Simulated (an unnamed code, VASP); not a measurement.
# Cross-check of Ta4N between VASP and the unnamed code

Wanted: the spread between two codes on one cell, functional and k mesh. Of the first pair: The structure shown is the start of the unnamed-code relaxation below; VASP solves that cell, so the two are compared at the walk's first step.

Method: plane waves, with VASP 6.6.1 beside it; PBE, in the unnamed code.

**1. The starting structure**

The cell holds 5 atoms: 4 Ta and 1 N. Cell: a = 3.320 Å, b = 2.875 Å, c = 23.437 Å, α = 90.0°, β = 90.0°, γ = 54.7°. It derives from Ta. Vacuum lies along c.

Structure file:

```cif
data_structure
_symmetry_space_group_name_H-M 'P 1'
_symmetry_Int_Tables_number 1
_cell_length_a 3.3199
_cell_length_b 2.8751
_cell_length_c 23.4366
_cell_angle_alpha 90.000
_cell_angle_beta 90.000
_cell_angle_gamma 54.736
_cell_volume 182.66
loop_
_atom_site_label
_atom_site_type_symbol
_atom_site_fract_x
_atom_site_fract_y
_atom_site_fract_z
_atom_site_occupancy
Ta1 Ta 0.50000 0.00000 0.32097 1
Ta2 Ta 0.00000 0.00000 0.42114 1
Ta3 Ta 0.50000 0.00000 0.52130 1
Ta4 Ta 0.00000 0.00000 0.62147 1
N5 N 0.37500 0.25000 0.67903 1
```

**2. The unnamed code: relaxation, PBE**

The unnamed code runs on its PAW soft_1 files.

The two programs are compared at the cell with which this relaxation starts, whose forces are those of its first step.

Contents of input.yaml:

```yaml
crystal:
  lattice:
    - [3.3199269426, 0.0, 0.0]
    - [1.6599634713, 2.3475393981, 0.0]
    - [0.0, 0.0, 23.4366180368]
  atoms:
    - { symbol: Ta, position: [0.5, 0.0, 0.320972] }
    - { symbol: Ta, position: [0.0, 0.0, 0.421137] }
    - { symbol: Ta, position: [0.5, 0.0, 0.521303] }
    - { symbol: Ta, position: [0.0, 0.0, 0.621468] }
    - { symbol: "N", position: [0.375, 0.25, 0.679028] }
  periodic: [true, true, false]
kpoints:
  mp_grid: { grid: [12, 12, 1] }
hamiltonian:
  xc: pbe
  pseudopotentials: { kind: paw, paw: { folder: soft_1 } }
scf:
  occupations: { method: methfessel_paxton, width: 0.15 }
output:
  forces: true
  eigenvalues: true
relax:
  adjacent_minimum: "off"
  f_tol: 0.003
  max_steps: 120
  constraints: [{ sites: [0, 1] }]
```

Command:

```console
dft run input.yaml --threads 8 --pin off --max-ram 20480MiB --backend cpu --events-out ev --progress --plain --runs-dir out
```

Numbers of over 12 decimals in the logs are rounded to 6 here.

What it wrote:

```text
Warning: crystal.periodic: the lattice vector that does not repeat stood 0.000° off the slab's normal, 23.437 Å along it as the deck builds it. The run solves the slab on a vector along the normal, 40.583 Å long, with every atom where it was (on the deck's vector they left 15.04 Å outside them, and the widest stretch free of ions among them is 2.35 Å). A fractional position that the run reports is one of the run's ce [...]
The last accepted step is kept in <dir> (removed where the run ends without a failure and the disk answers)
crystal.periodic: the lattice vector that does not repeat stood 0.000° off the slab's normal, 23.437 Å along it as the deck builds it. The run solves the slab on a vector along the normal, 40.583 Å long, with every atom where it was (on the deck's vector they left 15.04 Å outside them, and the widest stretch free of ions among them is 2.35 Å). A fractional position that the run reports is one of the run's cell, which [...]
Engine: dft, aarch64-unknown-linux-gnu
Pseudopotentials: kind: paw
Pseudopotential: Ta, paw, valence charge 13, recommended cutoff 420 eV (normal), soft_1/Ta.paw
Pseudopotential: N, paw, valence charge 5, recommended cutoff 420 eV (normal), soft_1/N.paw
Functional definition: PBE
  parameter kappa = 0.804
  parameter beta = 0.066725
  exchange = pbe_x(kappa = kappa, mu = beta*pi^2/3)
  correlation = pbe_c(beta = beta)
Crystal: 5 atoms, lattice volume = 316.292 Å³
Basis set: ecut = 420 eV, 6189 PW (Γ), exchange–correlation on 48×40×576 points (8 copies of the dense FFT grid, shifted against one another)
Bands: 35, of which v1, the nominal top of the filled ones, is band 29 counted from 1 (28 counted from 0)
Symmetry: 2 space group operations
Space group: Cm (ITA 8), of the structure as read, at distance tolerance 6.8e-5 Å
k-points: 43 of 144 (time reversal used)
Non-local potential: Ta, projectors of the file, l = 0: 3, l = 1: 2, l = 2: 2, l = 3: 1
Non-local potential: N, projectors of the file, l = 0: 2, l = 1: 2, l = 2: 1
PAW form: soft (Blöchl's): semilocal exchange-correlation on the pseudo side does not see the compensation charge
PAW one-centre angular grid: Ta, 590 points (default); XC on 64 Gauss nodes
PAW one-centre angular grid: N, 110 points (default); XC on 64 Gauss nodes
Initial density: superposition of atomic densities (neutral atoms: chi_scale 0, normalization atom)
Initial wavefunctions: pseudopotential atomic-orbital guess
Functional: x = pbe(κ = 0.804, μ = 0.219515), c = pbe(β = 0.066725)
SCF iter   1: F=—  HF=-40118.232460 eV  |F-HF|=—  |Δ(HF+E_count)|=         —  Δρ=5.24e-2  dr2=1.22e2  ethr=3.10e-3  ⟨swp⟩=11.9  Hψ=10677  notcnv=0
[...]
preconditioner: auto → LDOS  [metal: Δε(μ)=0.005 eV  Ē_g=5.581 eV  σ=0.150 eV  W_gap=0.03  n_scr=26 (ndim 8)  ℏωp=10.4 eV  f_vac=0.706  D(μ)=5.13/eV (n_scr^D=22)  β→1.0]
SCF iter   2: F=—  HF=-40116.384816 eV  |F-HF|=—  |Δ(HF+E_count)|=   4.84e-2  S|Δr|=    0.00e0  Δρ=4.49e-3  dr2=5.89e-2  ethr=4.53e-4  ⟨swp⟩=3.2  Hψ=3407  notcnv=0  defer=29
SCF iter   3: F=—  HF=-40116.365546 eV  |F-HF|=—  |Δ(HF+E_count)|=   1.93e-2  S|Δr|=    0.00e0  Δρ=8.48e-4  dr2=3.27e-3  ethr=1.03e-4  ⟨swp⟩=3.3  Hψ=3222  notcnv=0  defer=29
SCF iter   4: F=—  HF=-40116.365034 eV  |F-HF|=—  |Δ(HF+E_count)|=   5.12e-4  S|Δr|=    0.00e0  Δρ=2.61e-4  dr2=3.95e-4  ethr=5.74e-6  ⟨swp⟩=3.7  Hψ=3366  notcnv=0  defer=32
SCF iter   5: F=-40116.364985 eV  HF=-40116.364995 eV  |F-HF|=1.02e-5  |Δ(HF+E_count)|=   3.88e-5  S|Δr|=    0.00e0  Δρ=4.84e-5  dr2=2.04e-5  ethr=6.35e-8  ⟨swp⟩=17.8  Hψ=11542  notcnv=0
SCF 4 converged in 5 iterations: F = -40116.364985 eV  dr2 = 2.04e-5
relax step   4: F+E_penalty+E_count = -40116.36498479 eV  Δ(F+E_penalty+E_count) = -2.376e-2 eV  max|allowed force component| = 1.362e-1 eV/Å  Δτ_max = 0.2000 Å  (5 SCF iters, dr2 threshold 3.62e-5 eV, accepted)
[...]
relax step   5: F+E_penalty+E_count = -40116.37042558 eV  Δ(F+E_penalty+E_count) = -5.441e-3 eV  max|allowed force component| = 6.005e-2 eV/Å  Δτ_max = 0.0513 Å  (7 SCF iters, dr2 threshold 1.16e-6 eV, accepted)
[...]
relax step   6: F+E_penalty+E_count = -40116.37070942 eV  Δ(F+E_penalty+E_count) = -2.838e-4 eV  max|allowed force component| = 1.525e-2 eV/Å  Δτ_max = 0.0184 Å  (6 SCF iters, dr2 threshold 2.25e-7 eV, accepted)
[...]
relax step   7: F+E_penalty+E_count = -40116.37072655 eV  Δ(F+E_penalty+E_count) = -1.713e-5 eV  max|allowed force component| = 1.360e-3 eV/Å  Δτ_max = 0.0030 Å  (6 SCF iters, accepted)
SCF converged after 6 iterations
Stability not checked: this state was not tested for a lower state beside it, because cold or Methfessel-Paxton smearing, or corrected tetrahedra, fill the levels in a way that the test cannot read (fill_not_monotonic; see scf.lower_state_search)
Free energy (F): -40116.370727 eV
Harris-Foulkes:  -40116.370727 eV  (|F-HF|=6.21e-9)
Internal energy: -40116.367748 eV  (E = F + TS)
E sigma→0 (E₀):  -40116.369982 eV
Entropy (-TS):   -0.002979 eV (-0.596 meV/atom)
Fermi energy:    -5.186266 eV
--- Per-component energies (eV) ---
  E_band       = -1739.005921
  E_kinetic    = 1698.775181
  E_local      = -260341.315130  (includes V_loc(G=0)·N_el)
  E_nonlocal   = -7.560350
  E_hartree    = 129175.144116
  E_xc         = -1342.144094
  E_vxc        = -1006.654759  (∫ρ·V_xc dr)
  E_paw        = -33346.703416  (= ΣΔE_a)
  E_vpaw       = -432.536267  (= ΣTr[D̂ρ^β])
  E_aug_tail   = 0.001231  (compensation charges beyond the density's cutoff)
  E_ewald      = 124047.434715
  E_smearing   = -0.002979  (= −TS)
  E_closure    = 0.000000  (closes the sum)
  Σ components = -40116.370727   (vs F -40116.370727, Δ=0.00e0)
--- Forces (eV/Å), atoms counted from 1 ---
  atom   1  Ta     0.00000000    -0.01519154     0.44988812
  atom   2  Ta    -0.00000000     0.01517565    -0.45043865
  atom   3  Ta     0.00000000     0.00044877    -0.00046985
  atom   4  Ta     0.00000000     0.00038964     0.00135984
  atom   5  N     -0.00000000    -0.00082375    -0.00036658
  max |Σ_I F_I| component: 2.71e-5 eV/Å
--- Band table (eV; the first three rows and the last of 43) ---
  k-point 0: bands = [... 25 lower, -5.8538, -5.4802, -5.0385, -4.6643, -4.5722, -4.3201, -3.8215, -2.7456, ... 2 higher]
  k-point 1: bands = [... 25 lower, -5.6040, -5.4256, -4.9641, -4.8064, -4.5914, -4.4461, -3.9011, -2.9738, ... 2 higher]
  k-point 2: bands = [... 25 lower, -5.4167, -5.2798, -5.1093, -4.8913, -4.7077, -4.0697, -3.9773, -3.5439, ... 2 higher]
  k-point 42: bands = [... 25 lower, -6.5115, -6.2501, -5.9733, -5.4858, -4.9801, -4.7570, -3.5993, -2.7084, ... 2 higher]
--- Relaxed structure (7 steps of the walk, 7 accepted, 0 SCFs on fresh bases) ---
  F+E_penalty+E_count = -40116.37072655 eV   max|allowed force component| = 1.360e-3 eV/Å
  cell:  # Å, volume = 316.2920 Å³
    - [3.3199269426, 0.0, 0.0]
    - [1.6599634713, 2.3475393981, 0.0]
    - [0.0, 0.0, 40.583243]
  atoms:
    - { symbol: Ta, position: [0.5, 0.0, 0.185360] }
    - { symbol: Ta, position: [0.0, 0.0, 0.243204] }
    - { symbol: Ta, position: [0.495012, 0.00997687, 0.299896] }
    - { symbol: Ta, position: [-0.028989, 0.057979, 0.361201] }
    - { symbol: N, position: [0.344254, 0.311492, 0.383169] }
```

The job ended after 90 s (8 threads of Arm Neoverse N1, shared host; peak memory 1 GiB).

In the SCF lines HF is the Harris–Foulkes energy and dr2 the Hartree energy of the density residual, in eV; the loop may stop once dr2 is under the threshold and the program's other checks hold. Hψ counts applications of the Hamiltonian.

**3. VASP: single point, PBE, start cell, pair 1**

The same cell, functional, mesh and smearing now go to VASP, with its own data sets.

Lines of VASP's logs that name or quote its potential files are left out.

Contents of INCAR:

```
SYSTEM = Ta4N
PREC = Accurate
ENCUT = 520
EDIFF = 1E-06
NELM = 120
ISMEAR = 1
SIGMA = 0.15
LREAL = .FALSE.
ALGO = Normal
GGA = PE
NBANDS = 30
LASPH = .TRUE.
LORBIT = 11
LWAVE = .FALSE.
LCHARG = .FALSE.
ISIF = 2
LDIPOL = .TRUE.
IDIPOL = 3
DIPOL = 0.5 0.5 0.516
LVHAR = .TRUE.
GGA_COMPAT = .FALSE.
NELMDL = -8
KPAR = 2
```

Contents of POSCAR:

```
Ta4N
1.0
    3.3199269426      0.0000000000      0.0000000000
    1.6599634713      2.3475393981      0.0000000000
    0.0000000000      0.0000000000     23.4366180368
Ta N
4 1
Direct
    0.4999998580      0.0000000000      0.3209719930
    0.9999998580      0.0000000000      0.4211369996
    0.4999998580      0.0000000000      0.5213029875
    0.9999998580      0.0000000000      0.6214679941
    0.3749998260      0.2500000641      0.6790280054
```

Contents of KPOINTS:

```
Automatic mesh
0
Gamma
12 12 1
0 0 0
```

The projector-augmented-wave data sets are Ta_pv and N (PBE family, release 64).

Command:

```console
mpirun -np 2 vasp_std
```

What it wrote:

```text
[banner, memory and clock lines left out]
running    2 mpi-ranks, on    1 nodes
 distrk:  each k-point on    1 cores,    2 groups
 distr:  one band on    1 cores,    1 groups

 POSCAR found type information on POSCAR TaN
 POSCAR found :  2 types and       5 ions
 LDA part: xc-table for (Slater+PW92), standard interpolation
 POSCAR, INCAR and KPOINTS ok, starting setup
 FFT: planning ... GRIDC
 FFT: planning ... GRID_SOFT
 FFT: planning ... GRID
 WAVECAR not read
 entering main loop
       N       E                     dE             d eps       ncg     rms          rms(c)
DAV:   1     0.403626614546E+03    0.40363E+03   -0.27578E+04  3220   0.146E+03
DAV:   2    -0.359590048420E+02   -0.43959E+03   -0.43039E+03  3108   0.390E+02
DAV:   3    -0.583317054308E+02   -0.22373E+02   -0.21397E+02  3278   0.757E+01
DAV:   4    -0.592316535573E+02   -0.89995E+00   -0.88649E+00  3374   0.144E+01
DAV:   5    -0.592717162818E+02   -0.40063E-01   -0.39914E-01  3604   0.247E+00
DAV:   6    -0.592725523710E+02   -0.83609E-03   -0.83564E-03  3572   0.374E-01
DAV:   7    -0.592725868279E+02   -0.34457E-04   -0.34453E-04  3620   0.589E-02
DAV:   8    -0.592725879644E+02   -0.11365E-05   -0.11365E-05  3004   0.102E-02    0.287E+01
DAV:   9    -0.170476337982E+03   -0.11120E+03   -0.89988E+02  4352   0.126E+02    0.536E+01
DAV:  10    -0.513715801595E+02    0.11910E+03   -0.97365E+02  4334   0.635E+01    0.218E+01
DAV:  11    -0.541966329462E+02   -0.28251E+01   -0.15019E+02  3550   0.469E+01    0.108E+01
DAV:  12    -0.575764542770E+02   -0.33798E+01   -0.25407E+01  3504   0.250E+01    0.106E+01
DAV:  13    -0.537618957274E+02    0.38146E+01   -0.10219E+01  3392   0.139E+01    0.628E+00
DAV:  14    -0.536672568636E+02    0.94639E-01   -0.10810E+00  3432   0.491E+00    0.559E+00
[...]
DAV:  30    -0.535490369260E+02   -0.27142E-04   -0.15205E-05  3050   0.175E-02    0.175E-02
DAV:  31    -0.535490579946E+02   -0.21069E-04   -0.63211E-06  2798   0.112E-02    0.790E-03
DAV:  32    -0.535490825266E+02   -0.24532E-04   -0.70034E-06  2876   0.106E-02    0.998E-03
DAV:  33    -0.535490959814E+02   -0.13455E-04   -0.52771E-06  2192   0.103E-02    0.293E-03
DAV:  34    -0.535491015672E+02   -0.55858E-05   -0.92476E-07  1894   0.424E-03    0.236E-03
DAV:  35    -0.535491062553E+02   -0.46880E-05   -0.43683E-07  1862   0.357E-03    0.790E-04
DAV:  36    -0.535491075899E+02   -0.13346E-05   -0.14193E-07  1590   0.168E-03    0.107E-03
DAV:  37    -0.535491081260E+02   -0.53612E-06   -0.60618E-08  1544   0.102E-03
   1 F= -.53549108E+02 E0= -.53550083E+02  d E =0.292334E-02
```

Hardware: 2 MPI ranks of Intel Xeon 6975P-C (Granite Rapids), shared host.

OUTCAR, selected parts (step 3):

```text
ion  position               nearest neighbor table
   1  0.500  0.000  0.321-   2 2.88   2 2.88   2 3.32   2 3.32
   2  1.000  0.000  0.421-   1 2.88   1 2.88   3 2.88   3 2.88   1 3.32   1 3.32   3 3.32   3 3.32

  LATTYP: Found a base centered orthorhombic cell.
 ALAT       =     3.3199269426
 B/A-ratio  =     1.4142114804
 C/A-ratio  =     7.0593776435

 Subroutine GETGRP returns: Found  2 space group operations
 (whereof  2 operations were pure point group operations)

The static configuration has the point symmetry C_1h.

 Found     43 irreducible k-points:

   k-points           NKPTS =     43   k-points in BZ     NKDIM =     43   number of bands    NBANDS=     30

   dimension x,y,z NGX =    28 NGY =   24 NGZ =  180
   dimension x,y,z NGXF=    56 NGYF=   48 NGZF=  360

   ENCUT  =  520.0 eV  38.22 Ry    6.18 a.u.   6.17  5.35 43.58*2*pi/ulx,y,z

   NELECT =      49.0000    total number of electrons

 k-points in reciprocal lattice and weights: Automatic mesh
   0.00000000  0.00000000  0.00000000       0.007
   0.08333333  0.00000000  0.00000000       0.028
   0.16666667  0.00000000  0.00000000       0.028
   0.25000000 -0.00000000  0.00000000       0.028
   0.33333333 -0.00000000  0.00000000       0.028
   0.41666667 -0.00000000  0.00000000       0.028
   0.50000000 -0.00000000  0.00000000       0.014
   0.00000000  0.08333333  0.00000000       0.014
   0.16666667  0.08333333  0.00000000       0.014
[...]
-0.08333333  0.41666667  0.00000000       0.028
   0.00000000  0.50000000  0.00000000       0.007

 dipolmoment           0.000000      0.000000      0.108763 electrons x Angstroem

 average (electrostatic) potential at core
       1 -43.5158       2 -43.1141       3 -43.0133       4 -43.5848       5 -69.2467

 E-fermi :  -1.0420

 k-point     1 :       0.0000    0.0000    0.0000
  band No.  band energies     occupation
    ...
     19      -2.3509      2.00000
     20      -1.6676      2.00000
     21      -1.6507      2.00000
     22      -1.5591      2.00001
     23      -1.3496      2.01353
     24      -0.8977     -0.04139
     25      -0.5889     -0.00017
     26      -0.3907     -0.00000
     27      -0.2432     -0.00000
     28       0.3841     -0.00000
    ...

 k-point     2 :       0.0833    0.0000    0.0000
  band No.  band energies     occupation
    ...
     19      -2.3304      2.00000
     20      -1.9033      2.00000
     21      -1.6733      2.00000
     22      -1.4862      2.00023
     23      -1.3913      2.00481
     24      -0.9387      0.08842
     25      -0.7063     -0.00689
     26      -0.4961     -0.00000
     27      -0.2494     -0.00000
     28       0.1615     -0.00000
    ...

 k-point     3 :       0.1667    0.0000    0.0000
  band No.  band energies     occupation
    ...
     21      -1.7917      2.00000
     22      -1.6399      2.00000
     23      -1.5940      2.00000
     24      -1.1508      1.93705
     25      -1.0081      0.62873
     26      -0.9273      0.03901
     27      -0.1251     -0.00000
     28       0.1847     -0.00000
     29       1.1438     -0.00000
     30       1.8641     -0.00000

  Total       -4.1096228      0.7349356     -7.2517945      0.0000000      0.5326899      0.0000000
  in kB      -36.0475856      6.4464926    -63.6091680      0.0000000      4.6724936      0.0000000
  external PRESSURE =     -31.0700870 kB  Pullay stress =       0.0000000 kB

  energy-cutoff  :      520.00
  volume of cell :      182.66
      direct lattice vectors                 reciprocal lattice vectors
     3.319926943  0.000000000  0.000000000     0.301211448 -0.212988971  0.000000000
     1.659963471  2.347539398  0.000000000     0.000000000  0.425977941  0.000000000
     0.000000000  0.000000000 23.436618037     0.000000000  0.000000000  0.042668272

 POSITION                                       TOTAL-FORCE (eV/Angst)
 -----------------------------------------------------------------------------------
      1.65996      0.00000      7.52250         0.000000     -0.004515      0.492065
      3.31993      0.00000      9.87003         0.000000     -0.076268     -0.281126
      1.65996      0.00000     12.21758         0.000000     -0.158873     -0.752468
      3.31993      0.00000     14.56511        -0.000000      0.410397      5.612525
      1.65996      0.58689     15.91412         0.000000     -0.170741     -5.070996
 -----------------------------------------------------------------------------------
    total drift:                                0.000777     -0.000082      0.000313

  FREE ENERGIE OF THE ION-ELECTRON SYSTEM (eV)
  ---------------------------------------------------
  free  energy   TOTEN  =       -53.5491081260 eV

  energy  without entropy=      -53.5520314652  energy(sigma->0) =      -53.55008257

 vacuum level on the upper side and lower side of the slab         6.307         3.782

 total charge
# of ion       s       p       d       tot
------------------------------------------
    1        0.372   6.085   2.353   8.810
    2        0.367   6.170   2.353   8.890
    3        0.366   6.177   2.358   8.901
    4        0.351   6.214   2.283   8.848
    5        1.313   2.198   0.000   3.511
--------------------------------------------------
tot          2.770  26.844   9.346  38.960

[... 3 further parts left out ...]
```

The run ends at a pressure of -3.11 GPa, with forces up to 5.6 eV/Å.

**4. Differences**

Known differences besides the potentials themselves: the unnamed code cuts the interaction across the vacuum, VASP repeats the sheet with a dipole correction (LDIPOL); the data sets hold 57 valence electrons in the unnamed code (on its PAW soft_1 files) and 49 in VASP; the cutoff is 420 eV in the unnamed code and 520 eV in VASP. Total energies have different zeros and are not compared.

Forces (eV/Å; atoms numbered as in POSCAR):

```csv
atom,"unnamed code x, y, z","VASP x, y, z"
Ta1,"0.000, -0.004, 0.494","0.000, -0.005, 0.492"
Ta2,"0.000, -0.076, -0.277","0.000, -0.076, -0.281"
Ta3,"0.000, -0.159, -0.754","0.000, -0.159, -0.752"
Ta4,"0.000, 0.410, 5.660","0.000, 0.410, 5.613"
N5,"0.000, -0.171, -5.122","0.000, -0.171, -5.071"
```

The forces differ by 18 meV/Å r.m.s., which is 0.9 % of the r.m.s. force of 1.972 eV/Å (both taken over all components). Where the cell holds vacuum, a pressure given here is an average over it and none of the material.

**5. The unnamed code: relaxation, PBE**

This run makes the geometry at which the two programs are then compared.

The structure compared here is the end of the unnamed-code relaxation.

This is the run of step 2 again, met here at its other cell.

(Continued in part 2 of 2.)

[Lines on the potential files, build, host, timing and source positions are cut from VASP's logs without a mark.]

[Logs are printed without paths, hosts, clocks, repeated set-up lines and the standing remarks that a program may print on its own settings, such as how far it seeks lower states.]

[Hosts, paths, dates, database ids (printed as entryN), source tags and the programs' standing remarks are cut or masked in the printed files.]

[VASP runs that did not converge can be left out without a line of their own.]
